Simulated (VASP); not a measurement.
# Li (Fm-3m) in VASP: a series of runs

The runs below take Li through single point, with PBEsol.

All numbers are computed with VASP 6.6.1; they aren't measurements. Logs are shortened: lines on timing, memory, paths and dates and some standing lists are left out, and cuts for length are marked.

## 1. The crystal as given

It takes space group Fm-3m (No. 225, cubic). Conventional cell: a = 4.028 Å, b = 4.028 Å, c = 4.028 Å, α = 90.00°, β = 90.00°, γ = 90.00°. Around Li (site symmetry m-3m) lie 12 Li at 2.85 Å.

This isn't the form of Li at room conditions, which is bcc.

## 2. Single point, PBEsol

INCAR

```
SYSTEM = Li
ALGO = Normal ; EDIFF = 1E-6
ENCUT = 520 ; GGA = PS
ISIF = 2 ; ISMEAR = -1
LASPH = .True. ; LCHARG = .False.
LREAL = .False. ; LWAVE = .False.
NBANDS = 8 ; NELM = 60
PREC = Accurate ; SIGMA = 0.05
```

KPOINTS

```
k-points
0
Gamma
  16 16 16
  0 0 0
```

POSCAR

```
Li
1.0
    0.0000000000      2.0138704191      2.0138704191
    2.0138704191      0.0000000000      2.0138704191
    2.0138704191      2.0138704191      0.0000000000
Li
1
Direct
    0.0000000000      0.0000000000      0.0000000000
```

Potentials or basis: VASP PAW PBE potentials, release 64 (Li_sv).

Started as:

```sh
> cat potpaw_PBE.64/Li_sv/POTCAR > POTCAR
> mpirun -np 1 vasp_std > vasp.out
```

OUTCAR:

```text
SYSTEM = Li
   EDIFF = 1E-6
   ENCUT = 520
   GGA = PS
   ISIF = 2
   ISMEAR = -1
   LASPH = .True.
   LREAL = .False.
   NELM = 60
   PREC = Accurate

 ion  position               nearest neighbor table
   1  0.000  0.000  0.000-

  LATTYP: Found a face centered cubic cell.
 ALAT       =     4.0277408382

  Lattice vectors:

 A1 = (   0.0000000000,   2.0138704191,   2.0138704191)
 A2 = (   2.0138704191,   0.0000000000,   2.0138704191)
 A3 = (   2.0138704191,   2.0138704191,   0.0000000000)

Analysis of symmetry for initial positions (statically):
=====================================================================
 Subroutine PRICEL returns:
 Original cell was already a primitive cell.

 Routine SETGRP: Setting up the symmetry group for a
 face centered cubic supercell.

 Subroutine GETGRP returns: Found 48 space group operations
 (whereof 48 operations were pure point group operations)
 out of a pool of 48 trial point group operations.

The static configuration has the point symmetry O_h .

Analysis of symmetry for dynamics (positions and initial velocities):
=====================================================================
 Subroutine PRICEL returns:
 Original cell was already a primitive cell.

 Routine SETGRP: Setting up the symmetry group for a
 face centered cubic supercell.

 Subroutine GETGRP returns: Found 48 space group operations
 (whereof 48 operations were pure point group operations)
 out of a pool of 48 trial point group operations.

The dynamic configuration has the point symmetry O_h .

 Subroutine INISYM returns: Found 48 space group operations
 (whereof 48 operations are pure point group operations),
 and found     1 'primitive' translations

----------------------------------------------------------------------------------------

                                     Primitive cell

  volume of cell :      16.3352

  direct lattice vectors                    reciprocal lattice vectors
     0.000000000  2.013870419  2.013870419    -0.248278139  0.248278139  0.248278139
     2.013870419  0.000000000  2.013870419     0.248278139 -0.248278139  0.248278139
     2.013870419  2.013870419  0.000000000     0.248278139  0.248278139 -0.248278139

  length of vectors
     2.848042860  2.848042860  2.848042860     0.430030351  0.430030351  0.430030351

  position of ions in fractional coordinates (direct lattice)
     0.000000000  0.000000000  0.000000000

  ion indices of the primitive-cell ions
   primitive index   ion index
                 1           1

----------------------------------------------------------------------------------------

 KPOINTS: k-points

Automatic generation of k-mesh.
 Grid dimensions read from file:
 generate k-points for:   16   16   16

 Generating k-lattice:

  Cartesian coordinates                     Fractional coordinates (reciprocal lattice)
    -0.015517384  0.015517384  0.015517384     0.062500000  0.000000000  0.000000000
     0.015517384 -0.015517384  0.015517384     0.000000000  0.062500000  0.000000000
     0.015517384  0.015517384 -0.015517384     0.000000000  0.000000000  0.062500000

  Length of vectors
     0.026876897  0.026876897  0.026876897

  Shift w.r.t. Gamma in fractional coordinates (k-lattice)
     0.000000000  0.000000000  0.000000000

 Subroutine IBZKPT returns following result:
 ===========================================

 Found    145 irreducible k-points:

 Following reciprocal coordinates:
            Coordinates               Weight
  0.000000  0.000000  0.000000      1.000000
  0.062500  0.000000  0.000000      8.000000
  0.125000  0.000000  0.000000      8.000000
  0.187500  0.000000  0.000000      8.000000
  0.250000  0.000000  0.000000      8.000000
  0.312500  0.000000  0.000000      8.000000
[... 16 lines left out ...]
 -0.125000  0.062500  0.000000     24.000000
 -0.062500  0.062500  0.000000     12.000000
 [... further k-points ...]
   k-points           NKPTS =    145   k-points in BZ     NKDIM =    145   number of bands    NBANDS=      8
   number of dos      NEDOS =    301   number of ions     NIONS =      1
   total plane-waves  NPLWV =  13824
   dimension x,y,z NGX =    24 NGY =   24 NGZ =   24
   dimension x,y,z NGXF=    48 NGYF=   48 NGZF=   48
   ions per type =               1
   NGX,Y,Z   is equivalent  to a cutoff of  14.01, 14.01, 14.01 a.u.
   NGXF,Y,Z  is equivalent  to a cutoff of  28.02, 28.02, 28.02 a.u.
 SYSTEM =  Li
   PREC   = accura    normal or accurate (medium, high low for compatibility)
   ISTART =      0    job   : 0-new  1-cont  2-samecut
   ICHARG =      2    charge: 1-file 2-atom 10-const
   ISPIN  =      1    spin polarized calculation?
   LNONCOLLINEAR =      F non collinear calculations
   LSORBIT =      F    spin-orbit coupling
   LASPH  =      T    aspherical Exc in radial PAW
   ENCUT  =  520.0 eV  38.22 Ry    6.18 a.u.   5.30  5.30  5.30*2*pi/ulx,y,z
   NELM   =     60;   NELMIN=  2; NELMDL= -5     # of ELM steps
   EDIFF  = 0.1E-05   stopping-criterion for ELM
   LREAL  =      F    real-space projection
   EDIFFG = 0.1E-04   stopping-criterion for IOM
   NSW    =      0    number of steps for IOM
   IBRION =     -1    ionic relax: 0-MD 1-quasi-New 2-CG
   NFREE  =      0    steps in history (QN), initial steepest desc. (CG)
   ISIF   =      2    stress and relaxation
   ISYM   =      2    0-nonsym 1-usesym 2-fastsym
   POTIM  = 0.5000    time-step for ionic-motion
   TEBEG  =    0.0;   TEEND  =   0.0 temperature during run
   PSTRESS=    0.0 pullay stress
   NELECT =       3.0000    total number of electrons
   NUPDOWN=      -1.0000    fix difference up-down
   EMIN   =  10.00;   EMAX   =-10.00  energy-range for DOS
   EFERMI =   0.00;   METHOD = LEGACY
   ISMEAR =    -1;   SIGMA  =   0.05  broadening in eV -4-tet -1-fermi 0-gaus
   EFERMI_NEDOS =   21; number of points for ismear=-14 and -15
   IALGO  =     38    algorithm
   IMIX   =      4    mixing-type and parameters
     AMIX     =   0.40;   BMIX     =  1.00
     AMIX_MAG =   1.60;   BMIX_MAG =  1.00
  volume/ion in A,a.u.               =      16.34       110.24
  Fermi-wavevector in a.u.,A,eV,Ry     =   0.930551  1.758487 11.781639  0.865926
  Thomas-Fermi vector in A             =   2.056952
   LORBIT       =      0    0 simple, 1 ext, 2 COOP (PROOUT), +10 PAW based schemes
   GGA     = PS    functional components
   LHFCALC =     F    Hartree Fock is set to
   AEXX    =    0.0000 exact exchange contribution
   IVDW    =     0    specifies the selected vdW correction
   LEPSILON=     F    determine dielectric tensor
   LRPA    =     F    only Hartree local field effects (RPA)
 non-spin polarized calculation
  energy-cutoff  :      520.00
  volume of cell :       16.34
 maximum number of plane-waves:       459
 NGX is ok and might be reduce to    24
   NGX = 11   NGY = 11   NGZ = 11

 number of electron       2.9999995 magnetization

 Free energy of the ion-electron system (eV)
  ---------------------------------------------------
  ext. energy  EPLUGINS =         0.00000000
  ---------------------------------------------------
  free energy    TOTEN  =        -1.92741529 eV

  energy without entropy =       -1.92413630  energy(sigma->0) =       -1.92577579

 E-fermi :   1.2620     XC(G=0):  -7.5668

 val. band max:        1.2340269401   @ k =   0.4375   0.3750   0.0625
 cond. band min:       1.3340761194   @ k =   0.4375   0.3125   0.0000
 fundamental gap:      0.1000491793
 Fermi energy:         1.2619753526

 k-point     1 :       0.0000    0.0000    0.0000
  band No.  band energies     occupation
      1     -44.2869      2.00000
      2      -2.5290      2.00000
      3      17.9739      0.00000
      4      17.9739      0.00000
      5      17.9739      0.00000
      6      22.2075      0.00000
      7      22.2075      0.00000
      8      22.2075      0.00000

 k-point     2 :       0.0625    0.0000    0.0000
  band No.  band energies     occupation
      1     -44.2850      2.00000
      2      -2.4544      2.00000
      3      17.0378      0.00000
      4      17.7746      0.00000
      5      17.7746      0.00000
      6      21.4499      0.00000
      7      22.5537      0.00000
      8      22.5537      0.00000

 k-point     3 :       0.1250    0.0000    0.0000
  band No.  band energies     occupation
      1     -44.2803      2.00000
      2      -2.2315      2.00000
      3      14.9869      0.00000
      4      17.3346      0.00000
      5      17.3346      0.00000
      6      21.3936      0.00000
      7      23.3212      0.00000
      8      23.3212      0.00000

 k-point     4 :       0.1875    0.0000    0.0000
  band No.  band energies     occupation
      1     -44.2732      2.00000
      2      -1.8599      2.00000
      3      12.7307      0.00000
      4      16.8713      0.00000
      5      16.8713      0.00000
      6      21.7211      0.00000
      7      23.5898      0.00000
      8      23.5898      0.00000

 k-point     5 :       0.2500    0.0000    0.0000
  band No.  band energies     occupation
      1     -44.2647      2.00000
      2      -1.3422      2.00000
      3      10.5660      0.00000
      4      16.4881      0.00000
      5      16.4881      0.00000
      6      21.9761      0.00000
      7      22.7662      0.00000
      8      22.7662      0.00000
[... 177 lines left out ...]
 k-point    22 :      -0.1875    0.0625    0.0000
  band No.  band energies     occupation
      1     -44.2693      2.00000
      2      -1.6353      2.00000
      3      11.9940      0.00000
      4      15.4361      0.00000
      5      17.5617      0.00000
      6      21.6227      0.00000
      7      22.7641      0.00000
      8      23.2079      0.00000

 k-point    23 :      -0.1250    0.0625    0.0000
  band No.  band energies     occupation
      1     -44.2768      2.00000
      2      -2.0574      2.00000
      3      14.2010      0.00000
      4      15.8975      0.00000
      5      17.9332      0.00000
      6      21.3121      0.00000
      7      22.9770      0.00000
      8      24.1459      0.00000

 k-point    24 :      -0.0625    0.0625    0.0000
  band No.  band energies     occupation
      1     -44.2822      2.00000
      2      -2.3302      2.00000
      3      16.2260      0.00000
      4      16.5738      0.00000
      5      18.0635      0.00000
      6      21.1098      0.00000
      7      22.4967      0.00000
      8      23.9128      0.00000

 [... further k-points ...]
[... 5 lines left out ...]
  --------------------------------------------------------------------------------------
  -------------------------------------------------------------------------------------
  Total        0.4025216      0.4025216      0.4025216      0.0000000      0.0000000      0.0000000
  in kB       39.4798194     39.4798194     39.4798194      0.0000000      0.0000000      0.0000000
  external PRESSURE =      39.4798194 kB  Pullay stress =       0.0000000 kB

 VOLUME and BASIS-vectors are now :
 -----------------------------------------------------------------------------
  energy-cutoff  :      520.00
  volume of cell :       16.34
      direct lattice vectors                 reciprocal lattice vectors
     0.000000000  2.013870419  2.013870419    -0.248278139  0.248278139  0.248278139
     2.013870419  0.000000000  2.013870419     0.248278139 -0.248278139  0.248278139
     2.013870419  2.013870419  0.000000000     0.248278139  0.248278139 -0.248278139

 POSITION                                       TOTAL-FORCE (eV/Angst)
 -----------------------------------------------------------------------------------
      0.00000      0.00000      0.00000         0.000000      0.000000      0.000000
 -----------------------------------------------------------------------------------
    total drift:                                0.000000      0.000000     -0.000000

  FREE ENERGIE OF THE ION-ELECTRON SYSTEM (eV)
  ---------------------------------------------------
  free  energy   TOTEN  =        -1.9274152867 eV

  energy  without entropy=       -1.9241362988  energy(sigma->0) =       -1.92577579
```

It took 5 s on 1 thread of Intel Xeon 6975P-C (Granite Rapids), shared host; peak memory 0.13 GiB.

What came out:

```
Free energy            : -1.9274 eV
Band gap on the k mesh : none (metal or under the smearing width)
```

Levels at points of the mesh, in eV from the Fermi level:
| k point | band 1 | band 2 | band 3 | band 4 | band 5 | band 6 | band 7 |
| --- | --- | --- | --- | --- | --- | --- | --- |
| (0.00, 0.00, 0.00) | -45.55 | -3.79 | 16.71 | 16.71 | 16.71 | 20.95 | 20.95 |
| (0.50, 0.00, 0.00) | -45.50 | -0.10 | 3.74 | 14.70 | 14.70 | 19.01 | 19.01 |
| (0.50, 0.50, 0.00) | -45.49 | 1.71 | 5.57 | 9.76 | 9.76 | 12.14 | 18.58 |

Caveat: the cutoff is under 1.25 times the usual one of these potentials, so pressure, stress and relaxed cells hold a basis-set (Pulay) error; the PAW data sets were made with another functional, which shifts forces and pressure a little.

## 3. Single point, PBEsol

INCAR

```
ALGO = Normal
EDIFF = 1E-7
ENCUT = 520
GGA = PS
ISIF = 2
ISMEAR = -1
LASPH = T
LCHARG = T
LELF = T
LREAL = F
LVHAR = T
LWAVE = F
NBANDS = 8
NELM = 80
PREC = Accurate
SIGMA = 0.05
```

KPOINTS

```
k-points
0
Gamma
  16 16 16
```

POSCAR is that of step 2.

Potentials or basis: VASP PAW PBE potentials, release 64 (Li_sv).

Started as:

```sh
> cat potpaw_PBE.64/Li_sv/POTCAR > POTCAR
> mpirun -np 1 vasp_std > vasp.out
```

It took 5.6 s on 1 thread of Intel Xeon 6975P-C (Granite Rapids), shared host; peak memory 0.13 GiB.

The run converged. Its results:

- Free energy: -1.9274 eV
- Band gap on the k mesh: none (metal or under the smearing width)

Levels at points of the mesh, in eV from the Fermi level:
| k point | band 1 | band 2 | band 3 | band 4 | band 5 | band 6 |
| --- | --- | --- | --- | --- | --- | --- |
| (0.00, 0.00, 0.00) | -45.55 | -3.79 | 16.71 | 16.71 | 16.71 | 20.95 |
| (0.50, 0.00, 0.00) | -45.50 | -0.10 | 3.74 | 14.70 | 14.70 | 19.01 |
| (0.50, 0.50, 0.00) | -45.49 | 1.71 | 5.57 | 9.76 | 9.76 | 12.14 |

Caveat: the cutoff is under 1.25 times the usual one of these potentials, so pressure, stress and relaxed cells hold a basis-set (Pulay) error; the PAW data sets were made with another functional, which shifts forces and pressure a little.

## 4. Single point, PBEsol

This run uses another cell than the first one, of 16.39 Å³/atom, 1.004 times its volume.

INCAR

```
SYSTEM = Li
PREC     = Accurate       ! precision mode
ENCUT    = 520            ! plane-wave cutoff, eV
EDIFF    = 1E-6           ! SCF threshold, eV
ISMEAR   = -1             ! smearing method
SIGMA    = 0.05           ! smearing width, eV
LREAL    = .False.        ! projectors in reciprocal space
LASPH    = .True.         ! aspherical terms in the spheres
NELM     = 100            ! most SCF steps
ALGO     = Normal         ! electronic algorithm
ISIF     = 2              ! what is computed and relaxed
LWAVE    = .False.        ! write WAVECAR
LCHARG   = .False.        ! write CHGCAR
GGA      = PS             ! functional
NBANDS   = 8              ! bands
```

KPOINTS

```
Automatic mesh
0
Gamma
  17 17 17
  0 0 0
```

POSCAR

```
Li
1.0
   -1.6002749339      1.6002749339      1.6002749339
    1.6002749339     -1.6002749339      1.6002749339
    1.6002749339      1.6002749339     -1.6002749339
Li
1
Direct
    0.0000000000      0.0000000000      0.0000000000
```

Started as:

```sh
> cat potpaw_PBE.64/Li_sv/POTCAR > POTCAR
> mpirun -np 1 vasp_std > vasp.out
```

It took 5.8 s on 1 thread of Intel Xeon 6975P-C (Granite Rapids), shared host; peak memory 0.14 GiB.

It converged, with:

| Quantity | Value |
| --- | --- |
| Free energy | -1.9229 eV |
| Band gap on the k mesh | none (metal or under the smearing width) |

Levels at points of the mesh, in eV from the Fermi level:
```
           k point  band 1  band 2  band 3  band 4
(0.00, 0.00, 0.00)  -45.61   -3.85   16.94   16.94
```

Caveat: the cutoff is under 1.25 times the usual one of these potentials, so pressure, stress and relaxed cells hold a basis-set (Pulay) error; the PAW data sets were made with another functional, which shifts forces and pressure a little.

## 5. Single point, PBEsol

This run uses another cell than the first one, of 16.39 Å³/atom, 1.004 times its volume.

INCAR

```
ALGO     = Normal         # electronic algorithm
EDIFF    = 1E-6           # SCF threshold, eV
ENCUT    = 520            # plane-wave cutoff, eV
GGA      = PS             # functional
ISIF     = 2              # what is computed and relaxed
ISMEAR   = -1             # smearing method
LASPH    = T              # aspherical terms in the spheres
LCHARG   = F              # write CHGCAR
LREAL    = F              # projectors in reciprocal space
LWAVE    = F              # write WAVECAR
NBANDS   = 8              # bands
NELM     = 80             # most SCF steps
PREC     = Accurate       # precision mode
SIGMA    = 0.05           # smearing width, eV
```

KPOINTS

```
k-points
0
Gamma
  17 17 17
```

POSCAR is that of step 4.

Started as:

```sh
> cat potpaw_PBE.64/Li_sv/POTCAR > POTCAR
> mpirun -np 1 vasp_std > vasp.out
```

Wall time 5.7 s (1 thread of Intel Xeon 6975P-C (Granite Rapids), shared host); peak memory 0.13 GiB.

It converged, with:

```
Free energy            : -1.9229 eV
Band gap on the k mesh : none (metal or under the smearing width)
```

Levels at points of the mesh, in eV from the Fermi level:
| k point | band 1 | band 2 | band 3 | band 4 |
| --- | --- | --- | --- | --- |
| (0.00, 0.00, 0.00) | -45.61 | -3.85 | 16.94 | 16.94 |

Caveat: the cutoff is under 1.25 times the usual one of these potentials, so pressure, stress and relaxed cells hold a basis-set (Pulay) error; the PAW data sets were made with another functional, which shifts forces and pressure a little.

## 6. Single point, PBEsol

INCAR

```
SYSTEM = Li
  ALGO = Normal
  EDIFF = 1E-6
  ENCUT = 520
  GGA = PS
  ISIF = 2
  ISMEAR = -1
  LASPH = .True.
  LCHARG = .False.
  LREAL = .False.
  LWAVE = .False.
  NBANDS = 10
  NELM = 80
  PREC = Accurate
  SIGMA = 0.05
```

KPOINTS

```
k-points
0
Gamma
  12 12 12
  0 0 0
```

POSCAR

```
Li
1.0
    0.0000000000      2.5734042437      2.5734042437
    2.5734042437      0.0000000000      2.5734042437
    2.5734042437      2.5734042437      0.0000000000
Li
2
Direct
   -0.1250000000     -0.1250000000     -0.1250000000
    0.1250000000      0.1250000000      0.1250000000
```

Potentials or basis: VASP PAW PBE potentials, release 64 (Li_sv).

Started as:

```sh
> cat potpaw_PBE.64/Li_sv/POTCAR > POTCAR
> mpirun -np 1 vasp_std > vasp.out
```

Run time: 8.5 s. Hardware: 1 thread of Intel Xeon 6975P-C (Granite Rapids), shared host; peak memory 0.15 GiB.

Results (log left out):

```
Free energy            : -2.7393 eV
Band gap on the k mesh : none (metal or under the smearing width)
```

Levels at points of the mesh, in eV from the Fermi level:
```
           k point  band 1  band 2  band 3  band 4  band 5  band 6  band 7
(0.00, 0.00, 0.00)  -47.48  -47.20   -4.26    7.03    7.03    7.03    8.29
(0.50, 0.00, 0.00)  -47.41  -47.27   -2.11   -0.02    5.20    5.20    8.57
(0.50, 0.50, 0.00)  -47.34  -47.34   -0.09   -0.09    2.47    2.47    7.47
```

Caveat: the cutoff is under 1.25 times the usual one of these potentials, so pressure, stress and relaxed cells hold a basis-set (Pulay) error; the PAW data sets were made with another functional, which shifts forces and pressure a little.

## 7. The runs side by side

| cell | k mesh | gap on the mesh (eV) |
| --- | --- | --- |
| Fm-3m, 16.34 Å³/atom | 16 × 16 × 16 | none |
| Im-3m, 16.39 Å³/atom | 17 × 17 × 17 | none |
| Fd-3m, 17.04 Å³/atom | 12 × 12 × 12 | none |

Alike in all rows: task single point; level PBEsol; potentials or basis VASP PAW PBE potentials, release 64 (Li_sv); no spin polarisation; cutoff (eV) 520; smearing fermi-dirac 0.05 eV.

Every run on the cell as given and a fine mesh finds a metal.

Caveats: the cutoff is under 1.25 times the usual one of these potentials, so pressure, stress and relaxed cells hold a basis-set (Pulay) error; the PAW data sets were made with another functional, which shifts forces and pressure a little.

Absolute energies hang on the potentials; compare differences alone.
